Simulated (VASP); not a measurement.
# Li3Pb (P1) in VASP: further runs, part 2 of 2

VASP 6.6.1.

### 4 Molecular dynamics, PBE

INCAR reads:

```
ALGO = Fast
EDIFF = 1E-5
ENCUT = 520
GGA = PE
IBRION = 0
ISIF = 2
ISMEAR = -1
ISYM = 0
LANGEVIN_GAMMA = 10 10
LASPH = T
LCHARG = F
LREAL = F
LWAVE = F
MDALGO = 3
NBANDS = 20
NELM = 100
NELMIN = 4
NSW = 40
POTIM = 1.0
PREC = Accurate
RANDOM_SEED = 904892 0 0
SIGMA = 0.1
TEBEG = 900.0
TEEND = 900.0
```

KPOINTS reads:

```
k-points
0
Gamma
  4 4 4
```

POSCAR reads:

```
Li3Pb
1.0
    0.0680600000      3.3549280000      3.1019000000
    3.1760220000      0.0940280000      3.0759320000
    3.3321580000      3.4850960000     -0.0621080000
Pb Li
1 3
Direct
    0.0329240000      0.0027230000      0.9894420000
    0.5356750000      0.4837620000      0.4678160000
    0.2650330000      0.2569810000      0.2312990000
    0.7526250000      0.8068380000      0.6711020000
```

Potentials or basis: VASP PAW PBE potentials, release 64 (Pb_d, Li_sv).

Launch:

```console
$ cat potpaw_PBE.64/Pb_d/POTCAR potpaw_PBE.64/Li_sv/POTCAR > POTCAR
$ mpirun -np 1 vasp_std > vasp.out
```

OUTCAR:

```text
EDIFF = 1E-5
   ENCUT = 520
   GGA = PE
   IBRION = 0
   ISIF = 2
   ISMEAR = -1
   ISYM = 0
   LASPH = T
   LREAL = F
   NELM = 100
   NELMIN = 4
   NSW = 40
   POTIM = 1.0
   PREC = Accurate
   TEBEG = 900.0

 ion  position               nearest neighbor table
   1  0.033  0.003  0.989-   4 2.64   4 2.65   3 2.71   3 2.75   3 2.82   3 2.95   4 2.95   4 3.05
                             2 3.08   2 3.09   2 3.17   2 3.31   2 3.36
   2  0.536  0.484  0.468-   4 2.46   1 3.08   1 3.09   1 3.17   1 3.31   1 3.36
   3  0.265  0.257  0.231-   1 2.71   1 2.75   1 2.82   1 2.95
   4  0.753  0.807  0.671-   2 2.46   1 2.64   1 2.65   1 2.95   1 3.05

IMPORTANT INFORMATION: All symmetrisations will be switched off!
NOSYMM: (Re-)initialisation of all symmetry stuff for point group C_1.

----------------------------------------------------------------------------------------

                                     Primitive cell

  volume of cell :      67.6803

  direct lattice vectors                    reciprocal lattice vectors
     0.068060000  3.354928000  3.101900000    -0.158476705  0.154354232  0.158915048
     3.176022000  0.094028000  3.075932000     0.162806307 -0.152780661  0.161671079
     3.332158000  3.485096000 -0.062108000     0.148165096  0.142469052 -0.157341478
[... 283 lines left out ...]

 number of electron      22.9999999 magnetization

------------------------ aborting loop because EDIFF is reached ----------------------------------------
[... 91 lines left out ...]
--------------------------------------- Ionic step       40  -------------------------------------------

 number of electron      23.0000000 magnetization

 Free energy of the ion-electron system (eV)
  ---------------------------------------------------
  ext. energy  EPLUGINS =         0.00000000
  ---------------------------------------------------
  free energy    TOTEN  =       -10.18922228 eV

  energy without entropy =      -10.16234462  energy(sigma->0) =      -10.17578345

 E-fermi :   4.3892     XC(G=0):  -9.0916

 val. band max:        4.3360771961   @ k =   0.0000   0.5000   0.0000
 cond. band min:       4.4171498599   @ k =   0.2500   0.2500   0.5000
 fundamental gap:      0.0810726638
 Fermi energy:         4.3891713746

 k-point     1 :       0.0000    0.0000    0.0000
  band No.  band energies     occupation
      1     -42.1896      2.00000
      2     -41.7315      2.00000
      3     -41.6886      2.00000
      4     -12.0945      2.00000
      5     -12.0616      2.00000
      6     -12.0483      2.00000
[... 541 lines left out ...]
     19      13.6557      0.00000
     20      14.2665      0.00000

 [... further k-points ...]

------------------------ aborting loop because EDIFF is reached ----------------------------------------

  FORCE on cell =-STRESS in cart. coord.  units (eV):
  Direction    XX          YY          ZZ          XY          YZ          ZX
  --------------------------------------------------------------------------------------
  -------------------------------------------------------------------------------------
  Total        1.7776662      1.5887907      2.6543014     -1.8400353     -0.6523736      0.9389928
  in kB       42.0821805     37.6109857     62.8345132    -43.5586265    -15.4434528     22.2285061
  external PRESSURE =      47.5092265 kB  Pullay stress =       0.0000000 kB
[... 25 lines left out ...]
  ENERGY OF THE ELECTRON-ION-THERMOSTAT SYSTEM (eV)
  ---------------------------------------------------
% ion-electron   TOTEN  =       -10.189222  see above
  kinetic energy EKIN   =         0.293647
  kin. lattice  EKIN_LAT=         0.000000  (temperature  567.94 K)
  nose potential ES     =         0.000000
  nose kinetic   EPS    =         0.000000
  ---------------------------------------------------
  total energy   ETOTAL =        -9.895575 eV
```

OSZICAR:

```text
N       E                     dE             d eps       ncg     rms          rms(c)
DAV:   1     0.188043974427E+03    0.18804E+03   -0.10451E+04  1440   0.126E+03
DAV:   2     0.985990931092E+01   -0.17818E+03   -0.17290E+03  1452   0.346E+02
[... 323 lines left out ...]
RMM:   2    -0.101889268323E+02   -0.95350E-03   -0.95677E-03  1963   0.650E-01    0.813E-03
RMM:   3    -0.101891352875E+02   -0.20846E-03   -0.17746E-03  2083   0.319E-01    0.133E-02
RMM:   4    -0.101891943208E+02   -0.59033E-04   -0.49991E-04  1829   0.154E-01    0.969E-03
RMM:   5    -0.101892161779E+02   -0.21857E-04   -0.20199E-04  1702   0.926E-02    0.419E-03
RMM:   6    -0.101892222840E+02   -0.61061E-05   -0.57497E-05  1395   0.509E-02
     40 T=   568. E= -.98955754E+01 F= -.10189222E+02 E0= -.10175783E+02  EK= 0.29365E+00 SP= 0.00E+00 SK= 0.00E+00
```

CONTCAR:

```text
Li3Pb
   1.00000000000000
     0.0680600000000000    3.3549280000000001    3.1019000000000001
     3.1760220000000001    0.0940280000000000    3.0759319999999999
     3.3321580000000002    3.4850960000000000   -0.0621080000000000
  Pb              Li
     1     3
Direct
     0.0316343462946570    0.0111633148295835    0.9884657497772599
     0.5243703599708329    0.6256485641114525    0.4179113039158562
     0.2943218414917371    0.2611831740875783    0.2551920205676146
     0.8291893461680642    0.7045293285674474    0.7396835781463595

  0.12847729E-02 -0.14846302E-02  0.96696175E-03
  0.24064878E-02  0.59733093E-02 -0.15609694E-01
 -0.28535821E-02  0.17426419E-01  0.64583897E-02
  0.61606307E-02  0.55216573E-02 -0.37930259E-02

           1
   1.00000000000000
  0.10000000E+01  0.00000000E+00  0.00000000E+00  0.00000000E+00
  0.31355246E-01  0.11755637E-01  0.98829245E+00
  0.52243038E+00  0.62260411E+00  0.42157493E+00
  0.29849024E+00  0.25910031E+00  0.25623577E+00
  0.82846255E+00  0.70407549E+00  0.74197983E+00
  0.00000000E+00  0.00000000E+00  0.00000000E+00
  0.00000000E+00  0.00000000E+00  0.00000000E+00
  0.00000000E+00  0.00000000E+00  0.00000000E+00
  0.00000000E+00  0.00000000E+00  0.00000000E+00
  0.00000000E+00  0.00000000E+00  0.00000000E+00
  0.00000000E+00  0.00000000E+00  0.00000000E+00
  0.00000000E+00  0.00000000E+00  0.00000000E+00
  0.00000000E+00  0.00000000E+00  0.00000000E+00
```

It took 9.5 min on 1 thread of AMD EPYC 9R45 (Zen 5), shared host; peak memory 0.25 GiB.

Caveat: the k points lie up to 0.43 Å⁻¹ apart; the cutoff is under 1.25 times the usual one of these potentials, so pressure, stress and relaxed cells hold a basis-set (Pulay) error; spin-orbit coupling is left out, which moves the levels of the heavy elements.

### 5 The runs side by side

```csv
task,cell,gap on the mesh (eV),largest force (eV/Å)
single point,"as given, atomic positions A",none,1.00
single point,"as given, atomic positions B",none,1.21
molecular dynamics,"as given, atomic positions C",-,-
```

Alike in all rows: level PBE; potentials or basis VASP PAW PBE potentials, release 64 (Pb_d, Li_sv); no spin polarisation; k mesh 4 × 4 × 4; cutoff (eV) 520; smearing fermi-dirac 0.1 eV.

Caveats: all runs use coarse meshes; the cutoff is under 1.25 times the usual one of these potentials, so pressure, stress and relaxed cells hold a basis-set (Pulay) error; spin-orbit coupling is left out, which moves the levels of the heavy elements; forces of over 1 eV/Å act on the atoms, so gaps and moduli don't describe the material at rest (at least some runs).

Absolute energies hang on the potentials; compare differences alone.

The gap in the log of VASP goes by the Fermi energy; the results here count the filled bands.